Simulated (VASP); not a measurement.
# Driving VASP from ASE on TiAs, part 3 of 4

Do ASE scripts that read TiAs from different structure formats give one answer, and do several routes find one equilibrium volume? All runs use PBEsol. Left out of this account: 1 further run (fields: a reference on another mesh). The start is a computed cell from the Materials Project.

VASP 6.6.1; PBEsol; plane waves and PAW (Ti_sv, As).

So far. Step 2 (Total energy, forces and stress (PBEsol, through ASE)): The pressure is -3.79 GPa and the largest force 0.067 eV/Å, so the cell is not at a minimum at these settings. Step 3 (Self-consistent run (PBEsol, through ASE)): The energy lies +0.98 meV an atom from the first script, on another mesh.

## Step 4: Full relaxation (PBEsol, through ASE)

Properties are meant for the cell that this level of theory prefers, so cell and atoms are relaxed first (ISIF = 3) until forces and stress are small; EDIFFG sets the threshold.

run.py reads:

```python
import numpy as np
from ase.calculators.vasp import Vasp
from ase.io import read

atoms = read('TiAs.cif')

calc = Vasp(
    xc='pbesol',
    pp='PBE',
    prec='Accurate',
    encut=400,
    ediff=1e-06,
    nelm=100,
    ismear=-1,
    sigma=0.05,
    lreal=False,
    algo='Normal',
    nbands=42,
    lasph=True,
    lorbit=11,
    lwave=False,
    lcharg=False,
    kpar=8,
    ibrion=2,
    nsw=60,
    isif=3,
    ediffg=-0.01,
    pp_version='64',
    setups={'Ti': '_sv', 'As': ''},
    kpts=(10, 10, 3),
    gamma=True,
    txt='vasp.out',
)
atoms.calc = calc

print("energy (eV):", round(atoms.get_potential_energy(), 6))
print("Fermi level (eV):", round(calc.get_fermi_level(), 4))
print("forces (eV/A):")
print(np.round(atoms.get_forces(), 4))
print("stress (GPa, Voigt, tension positive):", np.round(atoms.get_stress() * 160.21766, 3))
print("cell (A, degrees):", np.round(atoms.cell.cellpar(), 4))
print("volume (A^3):", round(atoms.get_volume(), 4))
print("positions:")
print(np.round(atoms.get_scaled_positions(), 5))
```

TiAs.cif reads:

```cif
data_TiAs
_cell_length_a 3.64445350
_cell_length_b 3.64445350
_cell_length_c 12.04348028
_cell_angle_alpha 90.00000000
_cell_angle_beta 90.00000000
_cell_angle_gamma 120.00000000
_space_group_name_H-M_alt 'P1'
_space_group_name_Hall 'P 1'
_space_group_IT_number 1
loop_
_space_group_symop_operation_xyz
'x,y,z'
loop_
_atom_site_label
_atom_site_type_symbol
_atom_site_symmetry_multiplicity
_atom_site_Wyckoff_symbol
_atom_site_fract_x
_atom_site_fract_y
_atom_site_fract_z
_atom_site_occupancy
Ti1 Ti 1 a 0.3333333300 0.6666666700 0.1174929600 1
Ti2 Ti 1 a 0.6666666700 0.3333333300 0.6174929600 1
Ti3 Ti 1 a 0.6666666700 0.3333333300 0.8825070400 1
Ti4 Ti 1 a 0.3333333300 0.6666666700 0.3825070400 1
As1 As 1 a 0.0000000000 0.0000000000 0.0000000000 1
As2 As 1 a 0.0000000000 0.0000000000 0.5000000000 1
As3 As 1 a 0.3333333300 0.6666666700 0.7500000000 1
As4 As 1 a 0.6666666700 0.3333333300 0.2500000000 1
```

Potentials, in the order of the species: Ti_sv and As (PBE family, release 64).

Run with:

```
> export ASE_VASP_COMMAND="mpirun -np 8 vasp_std"
> python run.py
```

Log:

```text
energy (eV): -61.665728
Fermi level (eV): 8.1045
forces (eV/A):
[[-0.      0.      0.0046]
 [ 0.     -0.      0.0046]
 [ 0.     -0.     -0.0046]
 [-0.     -0.     -0.0046]
 [-0.     -0.      0.    ]
 [-0.     -0.      0.    ]
 [ 0.     -0.      0.    ]
 [-0.      0.      0.    ]]
stress (GPa, Voigt, tension positive): [ 0.07   0.07   0.075 -0.    -0.    -0.   ]
cell (A, degrees): [  3.6021   3.6021  11.9602  90.      90.     120.    ]
volume (A^3): 134.3905
positions:
[[0.33333 0.66667 0.11711]
 [0.66667 0.33333 0.61711]
 [0.66667 0.33333 0.88289]
 [0.33333 0.66667 0.38289]
 [1.      0.      0.     ]
 [1.      0.      0.5    ]
 [0.33333 0.66667 0.75   ]
 [0.66667 0.33333 0.25   ]]
```

Elapsed: 48 s, on 8 MPI ranks of Intel Xeon 6975P-C (Granite Rapids), shared host; peak memory 2.4 GiB; 6.2 min of CPU time.

The INCAR that ASE wrote:

```
ENCUT = 400.000000
SIGMA = 0.050000
EDIFF = 1.00e-06
EDIFFG = -1.00e-02
ALGO = Normal
GGA = PS
PREC = Accurate
IBRION = 2
ISIF = 3
ISMEAR = -1
KPAR = 8
LORBIT = 11
NBANDS = 42
NELM = 100
NSW = 60
LASPH = .TRUE.
LCHARG = .FALSE.
LWAVE = .FALSE.
LREAL = .FALSE.
```

ASE turned this into the KPOINTS:

```
KPOINTS created by Atomic Simulation Environment
0
Gamma
10 10 3
0 0 0
```

vasp.out:

```text
[... set-up lines as in an earlier step ...]
 entering main loop
       N       E                     dE             d eps       ncg     rms          rms(c)
DAV:   1     0.752485531009E+03    0.75249E+03   -0.28798E+04  2352   0.151E+03
DAV:   2     0.422880428858E+02   -0.71020E+03   -0.69512E+03  2352   0.488E+02
DAV:   3    -0.594885102729E+02   -0.10178E+03   -0.99969E+02  3648   0.159E+02
DAV:   4    -0.703890487035E+02   -0.10901E+02   -0.10861E+02  3520   0.468E+01
DAV:   5    -0.709861722511E+02   -0.59712E+00   -0.59669E+00  3536   0.103E+01    0.231E+01
DAV:   6    -0.620415393332E+02    0.89446E+01   -0.77237E+01  3040   0.519E+01    0.618E+00
DAV:   7    -0.616743507114E+02    0.36719E+00   -0.92995E+00  3232   0.177E+01    0.409E+00
DAV:   8    -0.616286953979E+02    0.45655E-01   -0.71633E-01  3228   0.440E+00    0.104E+00
DAV:   9    -0.616254880785E+02    0.32073E-02   -0.11693E-01  3470   0.222E+00    0.399E-01
DAV:  10    -0.616266175129E+02   -0.11294E-02   -0.44516E-03  3382   0.461E-01    0.741E-02
DAV:  11    -0.616265853445E+02    0.32168E-04   -0.89402E-04  3774   0.184E-01    0.342E-02
DAV:  12    -0.616265742133E+02    0.11131E-04   -0.14050E-04  3480   0.638E-02    0.105E-02
DAV:  13    -0.616265696043E+02    0.46090E-05   -0.18022E-05  3392   0.296E-02    0.320E-03
DAV:  14    -0.616265704377E+02   -0.83334E-06   -0.57551E-07  1942   0.633E-03
   1 F= -.61626570E+02 E0= -.61612725E+02  d E =-.616266E+02
 curvature:   0.00 expect dE= 0.000E+00 dE for cont linesearch  0.000E+00
 trial: gam= 0.00000 g(F)=  0.869E-03 g(S)=  0.194E+00 ort = 0.000E+00 (trialstep = 0.100E+01)
 search vector abs. value=  0.195E+00
 bond charge predicted
       N       E                     dE             d eps       ncg     rms          rms(c)
DAV:   1    -0.639745758021E+02   -0.23480E+01   -0.60223E+01  2912   0.678E+01    0.127E+01
DAV:   2    -0.619292465507E+02    0.20453E+01   -0.17263E+01  2974   0.293E+01    0.375E+00
DAV:   3    -0.616201841428E+02    0.30906E+00   -0.12623E+00  3002   0.568E+00    0.169E+00
DAV:   4    -0.615986221220E+02    0.21562E-01   -0.55279E-01  3256   0.337E+00    0.103E+00
DAV:   5    -0.616100927897E+02   -0.11471E-01   -0.47851E-02  3194   0.144E+00    0.510E-01
DAV:   6    -0.616297998904E+02   -0.19707E-01   -0.29207E-02  3672   0.594E-01    0.177E-01
DAV:   7    -0.616307333769E+02   -0.93349E-03   -0.73369E-03  3388   0.367E-01    0.106E-01
DAV:   8    -0.616311829931E+02   -0.44962E-03   -0.10838E-03  3344   0.143E-01    0.566E-02
DAV:   9    -0.616311937892E+02   -0.10796E-04   -0.46769E-04  3374   0.104E-01    0.128E-02
DAV:  10    -0.616312090122E+02   -0.15223E-04   -0.42080E-05  3232   0.235E-02    0.639E-03
DAV:  11    -0.616312070017E+02    0.20105E-05   -0.31734E-06  2382   0.876E-03    0.484E-03
DAV:  12    -0.616312069578E+02    0.43942E-07   -0.10830E-06  1808   0.583E-03
   2 F= -.61631207E+02 E0= -.61618494E+02  d E =-.463652E-02
[...]
3 F= -.61678242E+02 E0= -.61665030E+02  d E =-.516716E-01
[...]
4 F= -.61678221E+02 E0= -.61665018E+02  d E =-.516504E-01
[...]
5 F= -.61678861E+02 E0= -.61665642E+02  d E =-.640283E-03
[...]
6 F= -.61678975E+02 E0= -.61665745E+02  d E =-.754482E-03
[...]
7 F= -.61678980E+02 E0= -.61665750E+02  d E =-.759177E-03
 curvature:  -0.76 expect dE=-0.764E-04 dE for cont linesearch -0.328E-07
 trial: gam= 0.05555 g(F)=  0.173E-04 g(S)=  0.837E-04 ort =-0.665E-05 (trialstep = 0.103E+01)
 search vector abs. value=  0.103E-03
 bond charge predicted
       N       E                     dE             d eps       ncg     rms          rms(c)
DAV:   1    -0.616799355873E+02   -0.95586E-03   -0.28382E-02  3188   0.168E+00    0.271E-01
DAV:   2    -0.616791214720E+02    0.81412E-03   -0.89215E-03  3054   0.675E-01    0.812E-02
DAV:   3    -0.616789774966E+02    0.14398E-03   -0.10191E-03  3408   0.159E-01    0.332E-02
DAV:   4    -0.616789750116E+02    0.24850E-05   -0.22011E-04  3736   0.744E-02    0.199E-02
DAV:   5    -0.616789839613E+02   -0.89498E-05   -0.22541E-05  2830   0.275E-02    0.898E-03
DAV:   6    -0.616789858846E+02   -0.19233E-05   -0.20241E-05  3342   0.151E-02    0.220E-03
DAV:   7    -0.616789867498E+02   -0.86516E-06   -0.16990E-06  1898   0.681E-03
   8 F= -.61678987E+02 E0= -.61665728E+02  d E =-.670535E-05
 trial-energy change:   -0.000007  1 .order   -0.000018   -0.000104    0.000067
 step:   0.5197(harm=  0.6266)  dis= 0.00018  next Energy=   -61.679005 (dE=-0.246E-04)
 reached required accuracy - stopping structural energy minimisation
```

Parts of OUTCAR (step 4):

```text
 Found     28 irreducible k-points:

   NELECT =      68.0000    total number of electrons

 E-fermi :   8.1045

 k-point     1 :       0.0000    0.0000    0.0000
  band No.  band energies     occupation
    ...
     30       7.3041      2.00000
     31       7.8326      1.99135
     32       7.8326      1.99135
     33       7.9399      1.92840
     34       7.9399      1.92840
     35       8.5284      0.00042
     36       8.5284      0.00042
     37       8.6277      0.00006
     38       8.6277      0.00006
     39       8.7808      0.00000
    ...

 k-point     2 :       0.1000    0.0000    0.0000
  band No.  band energies     occupation
    ...
     31       7.3083      2.00000
     32       7.4502      2.00000
     33       7.4817      1.99999
     34       8.0485      1.50793
     35       8.1575      0.51451
     36       8.4892      0.00091
     37       8.5535      0.00025
     38       8.6003      0.00010
     39       9.1936      0.00000
     40       9.2882      0.00000
    ...

  Total       -0.0583344     -0.0583344     -0.0630134     -0.0000000      0.0000000      0.0000000
  in kB       -0.6954516     -0.6954516     -0.7512335     -0.0000000      0.0000000      0.0000000
  external PRESSURE =      -0.7140455 kB  Pullay stress =       0.0000000 kB

  energy-cutoff  :      400.00
  volume of cell :      134.39
      direct lattice vectors                 reciprocal lattice vectors
     3.602050431 -0.000000000  0.000000000     0.277619656  0.160283783 -0.000000000
    -1.801025216  3.119467179 -0.000000000     0.000000000  0.320567566 -0.000000000
     0.000000000  0.000000000 11.960198589    -0.000000000  0.000000000  0.083610652

 POSITION                                       TOTAL-FORCE (eV/Angst)
 -----------------------------------------------------------------------------------
     -0.00000      2.07964      1.40071        -0.000000      0.000000      0.004571
      1.80103      1.03982      7.38081         0.000000     -0.000000      0.004571
      1.80103      1.03982     10.55949         0.000000     -0.000000     -0.004571
     -0.00000      2.07964      4.57939        -0.000000     -0.000000     -0.004571
      3.60205     -0.00000      0.00000        -0.000000     -0.000000      0.000000
      3.60205     -0.00000      5.98010        -0.000000     -0.000000      0.000000
     -0.00000      2.07964      8.97015         0.000000     -0.000000      0.000000
      1.80103      1.03982      2.99005        -0.000000      0.000000      0.000000
 -----------------------------------------------------------------------------------
    total drift:                                0.000013     -0.000007      0.000017

  FREE ENERGIE OF THE ION-ELECTRON SYSTEM (eV)
  ---------------------------------------------------
  free  energy   TOTEN  =       -61.6789867498 eV

  energy  without entropy=      -61.6524699092  energy(sigma->0) =      -61.66572833

 reached required accuracy - stopping structural energy minimisation

 total charge
# of ion       s       p       d       tot
------------------------------------------
    1        2.164   6.136   1.991  10.291
    2        2.164   6.136   1.991  10.291
    3        2.164   6.136   1.991  10.291
    4        2.164   6.136   1.991  10.291
    5        1.213   1.708   0.065   2.986
    6        1.213   1.708   0.065   2.986
    7        1.210   1.618   0.045   2.873
    8        1.210   1.618   0.045   2.873
--------------------------------------------------
tot         13.500  31.197   8.185  52.882

[... 6 parts as in an earlier step ...]

[... 7 further parts left out ...]
```

CONTCAR:

```
Ti As
   1.00000000000000
     3.6020504314593884   -0.0000000000000000    0.0000000000000000
    -1.8010252157296933    3.1194671793565285   -0.0000000000000000
     0.0000000000000000    0.0000000000000000   11.9601985885646211
  Ti              As
     4     4
Direct
     0.3333333300000021    0.6666666699999979    0.1171142594521938
     0.6666666699999979    0.3333333300000021    0.6171142594521937
     0.6666666699999979    0.3333333300000021    0.8828857405478063
     0.3333333300000021    0.6666666699999979    0.3828857405478062
     1.0000000000000000    0.0000000000000000    0.0000000000000000
     1.0000000000000000    0.0000000000000000    0.5000000000000000
     0.3333333300000021    0.6666666699999979    0.7500000000000000
     0.6666666699999979    0.3333333300000021    0.2500000000000000
```

The run keeps the 24 symmetry operations of its start, so it cannot find a distortion of lower symmetry.

Relaxation path:

```tsv
step	energy less that of the first step (eV)	largest force (eV/Å)	pressure (GPa)	volume (Å³)
1	0.0000	0.0671	-3.79	138.53
2	-0.0046	0.0157	4.07	130.49
3	-0.0517	0.0430	0.00	134.32
4	-0.0517	0.0426	0.05	134.24
5	-0.0523	0.0133	0.07	134.23
6	-0.0524	0.0113	0.07	134.23
7	-0.0524	0.0095	0.08	134.23
8	-0.0524	0.0046	-0.07	134.39
```

```tsv
conventional cell, symmetrised	before	after	change
a (Å)	3.644	3.602	-1.2 %
b (Å)	3.644	3.602	-1.2 %
c (Å)	12.043	11.960	-0.7 %
volume (Å³/atom)	17.32	16.80	-3.0 %
```

The relaxed structure:

```xyz
8
Lattice="3.6021 0.0000 0.0000 -1.8010 3.1195 0.0000 0.0000 0.0000 11.9602" Properties=species:S:1:pos:R:3 pbc="T T T"
Ti    0.0000    2.0796    1.4007
Ti    1.8010    1.0398    7.3808
Ti    1.8010    1.0398   10.5595
Ti    0.0000    2.0796    4.5794
As    0.0000    0.0000    0.0000
As    0.0000    0.0000    5.9801
As    0.0000    2.0796    8.9701
As    1.8010    1.0398    2.9900
```

This step gave:

| Quantity | Value |
| --- | --- |
| irreducible k points | 28 |
| free energy (TOTEN) | -61.6790 eV |
| energy at zero smearing | -61.6657 eV |
| Fermi energy | 8.104 eV |
| pressure | -0.07140 GPa |
| SCF cycles over all ionic steps | 65 |

It ends with a largest force of 0.005 eV/Å and a pressure of -0.07 GPa.

## Step 5: Energy against volume, from ASE (PBEsol)

An ASE loop scales the volume and fits the energies, which gives the bulk modulus from energies alone.

run.py reads:

```python
import numpy as np
from ase.calculators.vasp import Vasp
from ase.io import read
from ase.eos import EquationOfState
from ase.units import GPa

atoms = read('structure.vasp')

calc = Vasp(
    xc='pbesol',
    pp='PBE',
    prec='Accurate',
    encut=400,
    ediff=1e-06,
    nelm=100,
    ismear=-1,
    sigma=0.05,
    lreal=False,
    algo='Normal',
    nbands=42,
    lasph=True,
    lorbit=11,
    lwave=False,
    lcharg=False,
    kpar=8,
    isif=2,
    pp_version='64',
    setups={'Ti': '_sv', 'As': ''},
    kpts=(10, 10, 3),
    gamma=True,
    txt='vasp.out',
)
atoms.calc = calc

cell, volumes, energies = atoms.get_cell(), [], []
for x in [0.94, 0.96, 0.98, 1.0, 1.02, 1.04, 1.06]:
    atoms.set_cell(cell * x ** (1 / 3), scale_atoms=True)
    volumes.append(atoms.get_volume())
    energies.append(atoms.get_potential_energy())
    print(f"{x:.2f}  V = {volumes[-1]:.4f} A^3  E = {energies[-1]:.6f} eV")
v0, e0, b0 = EquationOfState(volumes, energies, eos="birchmurnaghan").fit()
print(f"V0 = {v0:.4f} A^3  E0 = {e0:.6f} eV  B0 = {b0 / GPa:.2f} GPa")
```

structure.vasp reads:

```
TiAs
1.0
    3.6444535024      0.0000000000      0.0000000000
   -1.8222267512      3.1561893160      0.0000000000
    0.0000000000      0.0000000000     12.0434802800
Ti As
4 4
Direct
    0.3333333300      0.6666666700      0.1174929600
    0.6666666700      0.3333333300      0.6174929600
    0.6666666700      0.3333333300      0.8825070400
    0.3333333300      0.6666666700      0.3825070400
    0.0000000000      0.0000000000      0.0000000000
    0.0000000000      0.0000000000      0.5000000000
    0.3333333300      0.6666666700      0.7500000000
    0.6666666700      0.3333333300      0.2500000000
```

Log:

```text
0.94  V = 130.2193 A^3  E = -61.593819 eV
0.96  V = 132.9899 A^3  E = -61.648100 eV
0.98  V = 135.7605 A^3  E = -61.652520 eV
1.00  V = 138.5312 A^3  E = -61.612725 eV
1.02  V = 141.3018 A^3  E = -61.532802 eV
1.04  V = 144.0724 A^3  E = -61.417133 eV
1.06  V = 146.8430 A^3  E = -61.269386 eV
V0 = 134.6331 A^3  E0 = -61.656402 eV  B0 = 130.62 GPa
```

The job ended after 72 s (8 MPI ranks; peak memory 2.1 GiB).

The INCAR that ASE wrote:

```
ENCUT = 400.000000
SIGMA = 0.050000
EDIFF = 1.00e-06
ALGO = Normal
GGA = PS
PREC = Accurate
ISIF = 2
ISMEAR = -1
KPAR = 8
LORBIT = 11
NBANDS = 42
NELM = 100
LASPH = .TRUE.
LCHARG = .FALSE.
LWAVE = .FALSE.
LREAL = .FALSE.
```

ASE turned this into the KPOINTS:

```
KPOINTS created by Atomic Simulation Environment
0
Gamma
10 10 3
0 0 0
```

vasp.out (the last of its runs):

```text
[banner, memory and clock lines left out]
running    8 mpi-ranks, on    1 nodes
 distrk:  each k-point on    1 cores,    8 groups
 distr:  one band on    1 cores,    1 groups

 POSCAR found type information on POSCAR TiAs
 POSCAR found :  2 types and       8 ions
 [... a notice as in an earlier step ...]

 [... a notice as in an earlier step ...]

 LDA part: xc-table for (Slater+PW92), standard interpolation
 POSCAR, INCAR and KPOINTS ok, starting setup
 FFT: planning ... GRIDC
 FFT: planning ... GRID_SOFT
 FFT: planning ... GRID
 WAVECAR not read
 WARNING: random wavefunctions but no delay for mixing, default for NELMDL
 entering main loop
       N       E                     dE             d eps       ncg     rms          rms(c)
DAV:   1     0.740025127211E+03    0.74003E+03   -0.28889E+04  2352   0.149E+03
DAV:   2     0.402361002939E+02   -0.69979E+03   -0.68517E+03  2364   0.481E+02
DAV:   3    -0.597761060317E+02   -0.10001E+03   -0.98374E+02  3668   0.157E+02
DAV:   4    -0.706397588172E+02   -0.10864E+02   -0.10815E+02  3584   0.458E+01
DAV:   5    -0.712346602694E+02   -0.59490E+00   -0.59436E+00  3512   0.101E+01    0.220E+01
DAV:   6    -0.618875971479E+02    0.93471E+01   -0.85392E+01  3076   0.524E+01    0.661E+00
DAV:   7    -0.613505135657E+02    0.53708E+00   -0.11781E+01  3208   0.189E+01    0.371E+00
DAV:   8    -0.612901288552E+02    0.60385E-01   -0.94305E-01  3330   0.484E+00    0.123E+00
DAV:   9    -0.612834868833E+02    0.66420E-02   -0.13830E-01  3408   0.243E+00    0.389E-01
DAV:  10    -0.612848011952E+02   -0.13143E-02   -0.60483E-03  3642   0.504E-01    0.114E-01
DAV:  11    -0.612847242819E+02    0.76913E-04   -0.21730E-03  3544   0.256E-01    0.408E-02
DAV:  12    -0.612847057573E+02    0.18525E-04   -0.36573E-04  3410   0.926E-02    0.101E-02
DAV:  13    -0.612847013376E+02    0.44197E-05   -0.27890E-05  3352   0.346E-02    0.374E-03
DAV:  14    -0.612847022947E+02   -0.95717E-06   -0.72559E-07  2006   0.666E-03
   1 F= -.61284702E+02 E0= -.61269386E+02  d E =-.306318E-01
```

OUTCAR, selected parts (step 5):

```text
   ENCUT  =  400.0 eV  29.40 Ry    5.42 a.u.   6.06  6.06 20.03*2*pi/ulx,y,z

   NELECT =      68.0000    total number of electrons

 E-fermi :   7.1760

 k-point     1 :       0.0000    0.0000    0.0000
  band No.  band energies     occupation
    ...
     30       6.4819      2.00000
     31       6.9315      1.98506
     32       6.9315      1.98506
     33       7.0291      1.89941
     34       7.0291      1.89941
     35       7.5358      0.00150
     36       7.5358      0.00150
     37       7.6013      0.00040
     38       7.6013      0.00040
     39       7.7092      0.00005
    ...

  Total       -8.7613714     -8.7613714     -9.0282684      0.0000000     -0.0000000     -0.0000000
  in kB      -95.5937158    -95.5937158    -98.5057801      0.0000000     -0.0000000     -0.0000000
  external PRESSURE =     -96.5644039 kB  Pullay stress =       0.0000000 kB

 POSITION                                       TOTAL-FORCE (eV/Angst)
 -----------------------------------------------------------------------------------
     -0.00000      2.14539      1.44278         0.000000      0.000000     -0.062024
      1.85797      1.07270      7.58262         0.000000      0.000000     -0.062024
      1.85797      1.07270     10.83691        -0.000000     -0.000000      0.062024
     -0.00000      2.14539      4.69707        -0.000000     -0.000000      0.062024
      0.00000      0.00000      0.00000        -0.000000     -0.000000      0.000000
      0.00000      0.00000      6.13984        -0.000000     -0.000000      0.000000
     -0.00000      2.14539      9.20977        -0.000000      0.000000      0.000000
      1.85797      1.07270      3.06992        -0.000000     -0.000000      0.000000
 -----------------------------------------------------------------------------------
    total drift:                               -0.000060      0.000034     -0.000018

  FREE ENERGIE OF THE ION-ELECTRON SYSTEM (eV)
  ---------------------------------------------------
  free  energy   TOTEN  =       -61.2847022947 eV

  energy  without entropy=      -61.2540704762  energy(sigma->0) =      -61.26938639

[... 4 parts as in an earlier step ...]

[... 12 further parts left out ...]
```

Numbers from this step:

* bulk modulus: 130.6 GPa
* equilibrium volume of the fit: 16.83 Å³/atom

The fitted volume lies +0.18 % from the relaxed one.

(Continued in part 4 of 4.)

[Lines on the potential files, build, host, timing and source positions are cut from VASP's logs without a mark.]

[Logs are printed without paths, hosts, clocks, repeated set-up lines and the standing remarks that a program may print on its own settings, such as how far it seeks lower states.]

[Hosts, paths, dates, database ids (printed as entryN), source tags and the programs' standing remarks are cut or masked in the printed files.]

[A measured line is paired with the nearest computed mode of its activity, which favours agreement.]

[In band tables of VASP the shares of atoms and orbitals are scaled to a sum of 1 inside the atoms' spheres.]
